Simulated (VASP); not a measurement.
# Y5Sc3 (I4/mmm) in VASP: relaxation of volume and atoms at fixed shape with r2SCAN

Aim: the relaxation of volume and atoms at fixed shape of Y5Sc3 with r2SCAN.

All numbers are computed with VASP 6.6.1; they aren't measurements. Logs are shortened: lines on timing, memory, paths and dates and some standing lists are left out, and cuts for length are marked.

**1. The cell of the first run**

Symmetry: I4/mmm, No. 139, tetragonal system. Conventional cell: a = 6.960 Å, b = 6.960 Å, c = 9.842 Å, α = 90.00°, β = 90.00°, γ = 90.00°. Within 4.6 Å of Y (site symmetry 2/m) lie 6 Y at 3.48 Å and 6 Sc at 3.48 Å. Within 4.6 Å of Y (site symmetry 4/mmm) lie 8 Y at 3.48 Å and 4 Sc at 3.48 Å. Within 4.6 Å of Sc (site symmetry 4/mmm) lie 8 Y at 3.48 Å and 4 Sc at 3.48 Å. Within 4.6 Å of Sc (site symmetry mmm) lie 10 Y at 3.48 Å and 2 Sc at 3.48 Å.

**2. Relaxation of volume and atoms at fixed shape, r2SCAN**

POSCAR

```
Y5Sc3
1.0
    0.0000000000      4.9212500000      4.9212500000
    4.9212500000      0.0000000000      4.9212500000
    4.9212500000      4.9212500000      0.0000000000
Y Sc
5 3
Direct
    0.0000000000      0.0000000000      0.0000000000
    0.0000000000      0.5000000000      0.5000000000
    0.5000000000      0.0000000000      0.0000000000
    0.5000000000      0.5000000000      0.0000000000
    0.5000000000      0.5000000000      0.5000000000
    0.0000000000      0.0000000000      0.5000000000
    0.0000000000      0.5000000000      0.0000000000
    0.5000000000      0.0000000000      0.5000000000
```

INCAR.step1

```
SYSTEM = Y5Sc3
ALGO = Normal
EDIFF = 1E-5
EDIFFG = -0.005
ENCUT = 550
GGA = PE
GGA_COMPAT = .False.
IBRION = 2
ISIF = 3
ISMEAR = -1
LASPH = .True.
LCHARG = .False.
LREAL = .False.
LWAVE = .True.
NELM = 120
NELMIN = 4
NSW = 100
PREC = Accurate
SIGMA = 0.05
```

INCAR.step2

```
SYSTEM = Y5Sc3
ALGO = Normal
EDIFF = 1E-7
EDIFFG = -0.01
ENCUT = 550
GGA_COMPAT = .False.
IBRION = 2
ISIF = 8
ISMEAR = -1
ISTART = 1
LASPH = .True.
LCHARG = .False.
LMIXTAU = .True.
LREAL = .False.
LWAVE = .False.
METAGGA = R2SCAN
NELM = 120
NELMIN = 4
NSW = 80
PREC = Accurate
SIGMA = 0.05
```

KPOINTS

```
k-points
0
Gamma
  4 4 4
  0 0 0
```

Potentials or basis: VASP PAW PBE potentials, release 64 (Y_sv, Sc_sv).

The run is started by

```console
> cat potpaw_PBE.64/Y_sv/POTCAR potpaw_PBE.64/Sc_sv/POTCAR > POTCAR
> cp INCAR.step1 INCAR
> mpirun -np 1 vasp_std > vasp.out
> cp INCAR.step2 INCAR
> mpirun -np 1 vasp_std > vasp.out
```

OUTCAR:

```text
SYSTEM = Y5Sc3
   EDIFF = 1E-7
   EDIFFG = -0.01
   ENCUT = 550
   IBRION = 2
   ISIF = 8
   ISMEAR = -1
   ISTART = 1
   LASPH = .True.
   LREAL = .False.
   METAGGA = R2SCAN
   NELM = 120
   NELMIN = 4
   NSW = 80
   PREC = Accurate

 ion  position               nearest neighbor table
   1  0.000  0.000  0.000-   3 3.48   6 3.48   7 3.48   2 3.48   6 3.48   8 3.48   2 3.48   4 3.48
                             7 3.48   3 3.48   4 3.48   8 3.48
   2  0.000  0.500  0.500-   5 3.48   6 3.48   7 3.48   1 3.48   4 3.48   7 3.48   1 3.48   6 3.48
                             8 3.48   4 3.48   5 3.48   8 3.48
   3  0.500  0.000  0.000-   1 3.48   4 3.48   8 3.48   5 3.48   6 3.48   8 3.48   4 3.48   5 3.48
                             7 3.48   1 3.48   6 3.48   7 3.48
   4  0.500  0.500  0.000-   3 3.48   5 3.48   7 3.48   2 3.48   5 3.48   8 3.48   1 3.48   3 3.48
                             8 3.48   1 3.48   2 3.48   7 3.48
   5  0.500  0.500  0.500-   2 3.48   4 3.48   8 3.48   3 3.48   4 3.48   7 3.48   3 3.48   6 3.48
                             8 3.48   2 3.48   6 3.48   7 3.48
   6  0.000  0.000  0.500-   1 3.48   2 3.48   1 3.48   3 3.48   2 3.48   5 3.48   3 3.48   5 3.48

   7  0.000  0.500  0.000-   1 3.48   2 3.48   4 3.48   2 3.48   5 3.48   1 3.48   3 3.48   3 3.48
                             4 3.48   5 3.48
   8  0.500  0.000  0.500-   3 3.48   5 3.48   1 3.48   3 3.48   4 3.48   2 3.48   4 3.48   5 3.48
                             1 3.48   2 3.48

  LATTYP: Found a face centered cubic cell.
 ALAT       =     9.8425000000

  Lattice vectors:

 A1 = (   0.0000000000,   4.9212500000,   4.9212500000)
 A2 = (   4.9212500000,   0.0000000000,   4.9212500000)
 A3 = (   4.9212500000,   4.9212500000,   0.0000000000)

Analysis of symmetry for initial positions (statically):
=====================================================================
 Subroutine PRICEL returns:
 Original cell was already a primitive cell.

 Routine SETGRP: Setting up the symmetry group for a
 face centered cubic supercell.

 Subroutine GETGRP returns: Found 16 space group operations
 (whereof  4 operations were pure point group operations)
 out of a pool of 48 trial point group operations.

The static configuration has the point symmetry C_2h.
[... 182 lines left out ...]
     4.921250000  0.000000000  4.921250000     0.101600203 -0.101600203  0.101600203
     4.921250000  4.921250000  0.000000000     0.101600203  0.101600203 -0.101600203

 POSITION                                       TOTAL-FORCE (eV/Angst)
 -----------------------------------------------------------------------------------
      0.00000      0.00000      0.00000         0.000000      0.000000      0.000000
      4.92125      2.46062      2.46062         0.000000     -0.000000     -0.000000
      0.00000      2.46062      2.46062         0.000000     -0.000000      0.000000
      2.46062      2.46062      4.92125         0.000000     -0.000000      0.000000
      4.92125      4.92125      4.92125         0.000000      0.000000      0.000000
      2.46062      2.46062      0.00000        -0.000000     -0.000000      0.000000
      2.46062      0.00000      2.46062        -0.000000     -0.000000      0.000000
      2.46062      4.92125      2.46062        -0.000000      0.000000      0.000000
 -----------------------------------------------------------------------------------
    total drift:                               -0.000000      0.000000     -0.000000

  FREE ENERGIE OF THE ION-ELECTRON SYSTEM (eV)
  ---------------------------------------------------
  free  energy   TOTEN  =      -134.8173219779 eV

  energy  without entropy=     -134.6814459740  energy(sigma->0) =     -134.74938398

--------------------------------------- Ionic step        2  -------------------------------------------

 number of electron      87.9999998 magnetization

 Free energy of the ion-electron system (eV)
  ---------------------------------------------------
  ext. energy  EPLUGINS =         0.00000000
  ---------------------------------------------------
  free energy    TOTEN  =      -134.81883998 eV

  energy without entropy =     -134.68034094  energy(sigma->0) =     -134.74959046

 E-fermi :   3.2489     XC(G=0): -10.2105

 val. band max:        3.2476525915   @ k =  -0.2500   0.5000   0.2500
 cond. band min:       3.2492334560   @ k =   0.2500   0.0000   0.0000
 fundamental gap:      0.0015808645
 Fermi energy:         3.2488606269

 k-point     1 :       0.0000    0.0000    0.0000
  band No.  band energies     occupation
      1     -48.7016      2.00000
      2     -48.6454      2.00000
      3     -48.6449      2.00000
      4     -40.7759      2.00000
      5     -40.7311      2.00000
      6     -40.7311      2.00000
[... 704 lines left out ...]
     51       3.6861      0.00032
     52       3.7285      0.00014

------------------------ aborting loop because EDIFF is reached ----------------------------------------

  FORCE on cell =-STRESS in cart. coord.  units (eV):
  Direction    XX          YY          ZZ          XY          YZ          ZX
  --------------------------------------------------------------------------------------
  -------------------------------------------------------------------------------------
  Total       -0.3406362      0.1229997      0.1229997      0.0000000      0.0000000      0.0000000
  in kB       -2.2716308      0.8202593      0.8202593      0.0000000      0.0000000      0.0000000
  external PRESSURE =      -0.2103708 kB  Pullay stress =       0.0000000 kB

 VOLUME and BASIS-vectors are now :
 -----------------------------------------------------------------------------
  energy-cutoff  :      550.00
  volume of cell :      240.25
      direct lattice vectors                 reciprocal lattice vectors
     0.000000000  4.934137107  4.934137107    -0.101334841  0.101334841  0.101334841
     4.934137107  0.000000000  4.934137107     0.101334841 -0.101334841  0.101334841
     4.934137107  4.934137107  0.000000000     0.101334841  0.101334841 -0.101334841

 POSITION                                       TOTAL-FORCE (eV/Angst)
 -----------------------------------------------------------------------------------
      0.00000      4.93414      4.93414        -0.000000     -0.000000     -0.000000
      4.93414      7.40121      7.40121         0.000000     -0.000000     -0.000000
      0.00000      2.46707      2.46707         0.000000     -0.000000     -0.000000
      2.46707      2.46707      4.93414         0.000000     -0.000000      0.000000
      4.93414      4.93414      4.93414         0.000000     -0.000000     -0.000000
      2.46707      7.40121      4.93414        -0.000000      0.000000     -0.000000
      7.40121      9.86827      7.40121         0.000000     -0.000000      0.000000
      7.40121      4.93414      7.40121        -0.000000     -0.000000     -0.000000
 -----------------------------------------------------------------------------------
    total drift:                                0.000000      0.000000      0.000000

  FREE ENERGIE OF THE ION-ELECTRON SYSTEM (eV)
  ---------------------------------------------------
  free  energy   TOTEN  =      -134.8188399759 eV

  energy  without entropy=     -134.6803409369  energy(sigma->0) =     -134.74959046

 reached required accuracy - stopping structural energy minimisation
```

OUTCAR.step1:

```text
SYSTEM = Y5Sc3
   EDIFF = 1E-5
   EDIFFG = -0.005
   ENCUT = 550
   GGA = PE
   IBRION = 2
   ISIF = 3
   ISMEAR = -1
   LASPH = .True.
   LREAL = .False.
   NELM = 120
   NELMIN = 4
   NSW = 100
[... 432 lines left out ...]
 fundamental gap:      0.0043487457
 Fermi energy:         3.3290837408

 k-point     1 :       0.0000    0.0000    0.0000
  band No.  band energies     occupation
      1     -46.3948      2.00000
      2     -46.3468      2.00000
      3     -46.3462      2.00000
      4     -39.1215      2.00000
      5     -39.0761      2.00000
      6     -39.0761      2.00000
[... 739 lines left out ...]
  FREE ENERGIE OF THE ION-ELECTRON SYSTEM (eV)
  ---------------------------------------------------
  free  energy   TOTEN  =       -50.4880195789 eV

  energy  without entropy=      -50.3778454485  energy(sigma->0) =      -50.43293251

 reached required accuracy - stopping structural energy minimisation
```

OSZICAR.step1:

```text
N       E                     dE             d eps       ncg     rms          rms(c)
DAV:   1     0.139393892241E+04    0.13939E+04   -0.40276E+04  1352   0.174E+03
[... 85 lines left out ...]
       N       E                     dE             d eps       ncg     rms          rms(c)
DAV:   1    -0.504885890582E+02   -0.55645E-03   -0.17311E-02  1804   0.975E-01    0.172E-01
DAV:   2    -0.504882267576E+02    0.36230E-03   -0.38672E-03  2068   0.408E-01    0.119E-01
DAV:   3    -0.504880614867E+02    0.16527E-03   -0.88295E-04  2008   0.110E-01    0.652E-02
DAV:   4    -0.504880133441E+02    0.48143E-04   -0.56982E-04  2072   0.107E-01    0.321E-02
DAV:   5    -0.504880154070E+02   -0.20629E-05   -0.17638E-04  1608   0.658E-02    0.303E-02
DAV:   6    -0.504880195789E+02   -0.41718E-05   -0.97649E-06   848   0.313E-02
  11 F= -.50488020E+02 E0= -.50432933E+02  d E =0.118282E-04
```

Run time: 39 min. Hardware: 1 thread of Intel Xeon Platinum 8488C (Sapphire Rapids), shared host; peak memory 0.52 GiB.

Results:

```yaml
Free_energy: -134.8188 eV
Relaxed_volume: 30.03 Å³/atom
Relaxed_cell: a = 6.978 Å, b = 6.978 Å, c = 6.978 Å, α = 60.00°, β = 60.00°, γ = 60.00°
Space_group_after_relaxing_to_0.1_Å: I4/mmm (No. 139)
Energy_gained_by_relaxing: 0.2 meV/atom
Ionic_steps: 2
Pressure_after_relaxing: 0.0 GPa
Band_gap_on_the_k_mesh: zero (bands 44 and 45 overlap by 0.53 eV)
```

Step by step:
```
step  energy change (eV)  largest force (eV/Å)  pressure (GPa)  volume (Å³)
   1              0.0000                0.0000            0.29       238.37
   2             -0.0015                0.0000           -0.02       240.25
```

Final structure:
```
Y Sc
1.0
     0.00000    4.93414    4.93414
     4.93414    0.00000    4.93414
     4.93414    4.93414    0.00000
Y Sc
5 3
Direct
  0.00000 0.00000 0.00000
  0.00000 0.50000 0.50000
  0.50000 0.00000 0.00000
  0.50000 0.50000 0.00000
  0.50000 0.50000 0.50000
  0.00000 0.00000 0.50000
  0.00000 0.50000 0.00000
  0.50000 0.00000 0.50000
```

Caveat: the PAW data sets were made with another functional, which shifts forces and pressure a little.
